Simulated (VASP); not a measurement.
Calculation: PBEsol GGA, VASP's PBE PAW potentials (set 64) (plane waves; VASP).

Input for VASP

### KPOINTS
```
Automatic mesh
0
Gamma
  7 5 1
```

### INCAR
```
SYSTEM = AlNi3
PREC = Accurate
ENCUT = 300
EDIFF = 1E-6
NELM = 100
ALGO = Normal
LREAL = .FALSE.
LASPH = .TRUE.
ISMEAR = 0
SIGMA = 0.136
GGA = PS
LMAXMIX = 4
LWAVE = .FALSE.
LCHARG = .FALSE.
ISIF = 2
ISPIN = 2
LORBIT = 11
LDIPOL = .TRUE.
IDIPOL = 3
DIPOL = 0.5 0.5 0.5
```

File POSCAR:
```
AlNi3
1
    3.4878200000     0.0000000000     0.0000000000
    0.0000000000     4.9325220000     0.0000000000
    0.0000000000     0.0000000000    16.2279000000
Al Ni
3 9
Direct
  0.0000000000   0.6250000000   0.3848620000
  0.0000000000   0.1250000000   0.5383750000
  0.0000000000   0.6250000000   0.6918890000
  0.5000000000   0.3750000000   0.3081110000
  0.0000000000   0.1250000000   0.3848620000
  0.5000000000   0.8750000000   0.3081110000
  0.5000000000   0.8750000000   0.4616190000
  0.0000000000   0.6250000000   0.5383750000
  0.5000000000   0.3750000000   0.4616190000
  0.5000000000   0.3750000000   0.6151320000
  0.0000000000   0.1250000000   0.6918890000
  0.5000000000   0.8750000000   0.6151320000
```

POTCAR, in this order: Al Ni (PBE.64 set). Program: vasp_std. The INCAR's line for the spin-polarised start is left out here.

The run wrote:

OSZICAR:
```
       N       E                     dE             d eps       ncg     rms          rms(c)
DAV:   1     0.578641723534E+03    0.57864E+03   -0.31352E+04  3512   0.996E+02
DAV:   2    -0.230753518886E+02   -0.60172E+03   -0.56379E+03  3530   0.271E+02
DAV:   3    -0.736510230065E+02   -0.50576E+02   -0.47933E+02  3850   0.105E+02
DAV:   4    -0.747484971023E+02   -0.10975E+01   -0.10932E+01  3904   0.167E+01
DAV:   5    -0.747839625766E+02   -0.35465E-01   -0.35463E-01  4847   0.214E+00    0.484E+01
DAV:   6    -0.113366641824E+03   -0.38583E+02   -0.27334E+02  4228   0.246E+02    0.787E+01
DAV:   7    -0.823671648399E+02    0.30999E+02   -0.19746E+02  4196   0.139E+02    0.571E+01
DAV:   8    -0.644234124755E+02    0.17944E+02   -0.89960E+01  4008   0.112E+02    0.444E+01
DAV:   9    -0.643217944793E+02    0.10162E+00   -0.12375E+02  4092   0.967E+01    0.430E+01
DAV:  10    -0.608792591755E+02    0.34425E+01   -0.87616E+01  4256   0.889E+01    0.283E+01
DAV:  11    -0.527946883805E+02    0.80846E+01   -0.15879E+01  4489   0.642E+01    0.194E+01
DAV:  12    -0.526185381759E+02    0.17615E+00   -0.10910E+01  4075   0.447E+01    0.160E+01
DAV:  13    -0.526821499845E+02   -0.63612E-01   -0.50269E+00  3834   0.346E+01    0.144E+01
DAV:  14    -0.548694569754E+02   -0.21873E+01   -0.60157E+00  3912   0.446E+01    0.186E+01
DAV:  15    -0.552848865549E+02   -0.41543E+00   -0.12719E+01  3824   0.382E+01    0.129E+01
DAV:  16    -0.575781098122E+02   -0.22932E+01   -0.25739E+00  3832   0.257E+01    0.592E+00
DAV:  17    -0.608420161800E+02   -0.32639E+01   -0.25506E+00  3933   0.160E+01    0.725E+00
DAV:  18    -0.614994320553E+02   -0.65742E+00   -0.15257E+00  3720   0.125E+01    0.362E+00
DAV:  19    -0.635766028895E+02   -0.20772E+01   -0.21445E+00  3882   0.997E+00    0.322E+00
DAV:  20    -0.645665689005E+02   -0.98997E+00   -0.13613E+00  3752   0.731E+00    0.174E+00
DAV:  21    -0.653252823528E+02   -0.75871E+00   -0.90578E-01  3791   0.424E+00    0.128E+00
DAV:  22    -0.658235425893E+02   -0.49826E+00   -0.39581E-01  4088   0.372E+00    0.166E+00
DAV:  23    -0.663207339656E+02   -0.49719E+00   -0.38959E-01  4093   0.406E+00    0.111E+00
DAV:  24    -0.666143507823E+02   -0.29362E+00   -0.17895E-01  3887   0.246E+00    0.658E-01
DAV:  25    -0.668255682221E+02   -0.21122E+00   -0.88400E-02  3726   0.137E+00    0.398E-01
DAV:  26    -0.669453910873E+02   -0.11982E+00   -0.37105E-02  3794   0.828E-01    0.304E-01
DAV:  27    -0.670661388996E+02   -0.12075E+00   -0.25291E-02  3621   0.834E-01    0.358E-01
DAV:  28    -0.671217805578E+02   -0.55642E-01   -0.12574E-02  3738   0.656E-01    0.207E-01
DAV:  29    -0.671727826005E+02   -0.51002E-01   -0.71803E-03  3651   0.391E-01    0.128E-01
DAV:  30    -0.672052673585E+02   -0.32485E-01   -0.38732E-03  3687   0.219E-01    0.100E-01
DAV:  31    -0.672130787202E+02   -0.78114E-02   -0.76611E-04  3698   0.181E-01    0.830E-02
DAV:  32    -0.672157608123E+02   -0.26821E-02   -0.51847E-04  3732   0.124E-01    0.652E-02
DAV:  33    -0.672167150179E+02   -0.95421E-03   -0.21188E-04  3674   0.771E-02    0.451E-02
DAV:  34    -0.672170976634E+02   -0.38265E-03   -0.89323E-05  3738   0.905E-02    0.554E-02
DAV:  35    -0.672172319370E+02   -0.13427E-03   -0.45747E-05  3666   0.564E-02    0.349E-02
DAV:  36    -0.672173724402E+02   -0.14050E-03   -0.36353E-05  3676   0.414E-02    0.211E-02
DAV:  37    -0.672174188797E+02   -0.46440E-04   -0.11812E-05  3711   0.203E-02    0.136E-02
DAV:  38    -0.672174637579E+02   -0.44878E-04   -0.62864E-06  3402   0.141E-02    0.151E-02
DAV:  39    -0.672175225167E+02   -0.58759E-04   -0.86800E-06  3498   0.113E-02    0.193E-02
DAV:  40    -0.672175403285E+02   -0.17812E-04   -0.26191E-06  3007   0.143E-02    0.118E-02
DAV:  41    -0.672175436042E+02   -0.32757E-05   -0.71393E-07  2596   0.909E-03    0.537E-03
DAV:  42    -0.672175452407E+02   -0.16365E-05   -0.37583E-07  2515   0.505E-03    0.183E-03
DAV:  43    -0.672175459868E+02   -0.74611E-06   -0.26349E-07  2528   0.361E-03
   1 F= -.67217546E+02 E0= -.67157357E+02  d E =-.120377E+00  mag=     2.1009
```

### OUTCAR
```
------------------------ aborting loop because EDIFF is reached ----------------------------------------
  FORCE on cell =-STRESS in cart. coord.  units (eV):
  Direction    XX          YY          ZZ          XY          YZ          ZX
  --------------------------------------------------------------------------------------
  Total       -4.3285443     -2.4738575     -2.9144229      0.0000000      0.0000000      0.0000000
  in kB      -24.8408830    -14.1971065    -16.7254469      0.0000000      0.0000000      0.0000000
  external PRESSURE =     -18.5878121 kB  Pullay stress =       0.0000000 kB
  volume of cell :      279.18
      direct lattice vectors                 reciprocal lattice vectors
     3.487820000  0.000000000  0.000000000     0.286712044  0.000000000  0.000000000
     0.000000000  4.932522000  0.000000000     0.000000000  0.202736045  0.000000000
     0.000000000  0.000000000 16.227900000     0.000000000  0.000000000  0.061622268
 POSITION                                       TOTAL-FORCE (eV/Angst)
 -----------------------------------------------------------------------------------
      0.00000      3.08283      6.24550         0.000000      0.000000     -0.457441
      0.00000      0.61657      8.73670         0.000000      0.000000      0.105411
      0.00000      3.08283     11.22791         0.000000      0.000000     -0.311515
      1.74391      1.84970      4.99999         0.000000     -0.010611      0.635058
      0.00000      0.61657      6.24550         0.000000      0.000000     -0.603118
      1.74391      4.31596      4.99999         0.000000      0.010611      0.635058
      1.74391      4.31596      7.49111         0.000000     -0.077817     -0.146983
      0.00000      3.08283      8.73670         0.000000      0.000000     -0.090445
      1.74391      1.84970      7.49111         0.000000      0.077817     -0.146983
      1.74391      1.84970      9.98230         0.000000      0.070141      0.463876
      0.00000      0.61657     11.22791         0.000000      0.000000     -0.546792
      1.74391      4.31596      9.98230         0.000000     -0.070141      0.463876
 -----------------------------------------------------------------------------------
    total drift:                               -0.000000      0.000000     -0.000189
  FREE ENERGIE OF THE ION-ELECTRON SYSTEM (eV)
  ---------------------------------------------------
  free  energy   TOTEN  =       -67.2175459868 eV

  energy  without entropy=      -67.0971688057  energy(sigma->0) =      -67.15735740

 total charge

# of ion       s       p       d       tot
------------------------------------------
    1        0.413   0.413   0.000   0.827
    2        0.409   0.420   0.000   0.830
    3        0.455   0.339   0.000   0.794
    4        0.472   0.314   8.392   9.179
    5        0.508   0.520   8.367   9.395
    6        0.472   0.314   8.392   9.179
    7        0.517   0.564   8.396   9.476
    8        0.519   0.568   8.396   9.482
    9        0.517   0.564   8.396   9.476
   10        0.515   0.538   8.385   9.439
   11        0.475   0.346   8.398   9.219
   12        0.515   0.538   8.385   9.439
--------------------------------------------------
tot          5.787   5.439  75.507  86.733

 magnetization (x)

# of ion       s       p       d       tot
------------------------------------------
    1       -0.001  -0.009   0.000  -0.009
    2       -0.000  -0.006   0.000  -0.006
    3       -0.002  -0.007   0.000  -0.009
    4        0.001  -0.000   0.345   0.346
    5       -0.003  -0.009   0.294   0.282
    6        0.001  -0.000   0.345   0.346
    7       -0.003  -0.010   0.251   0.239
    8       -0.003  -0.009   0.205   0.194
    9       -0.003  -0.010   0.251   0.239
   10        0.000  -0.006   0.167   0.161
   11       -0.001   0.003   0.197   0.199
   12        0.000  -0.006   0.167   0.161
--------------------------------------------------
tot         -0.012  -0.069   2.223   2.142
```
(Selected blocks of OUTCAR.)

At this cut-off the stress carries a Pulay error, which pulls relaxed volumes low. The cell holds a wide vacuum, so values per volume refer to the whole cell. The run starts from parallel moments of 3 μB on every Ni atom and zero on Al.

The cell is an unrelaxed slab with vacuum, cut from the well-known ordered cubic phase of AlNi3 and slightly strained: its in-plane axes are a little short for its layer spacing, so neighbour distances that are equal in the cubic crystal are 2.47 Å in the plane and 2.49 Å along the normal. The stress and forces include this strain. One face holds only Ni, the other both Al and Ni.
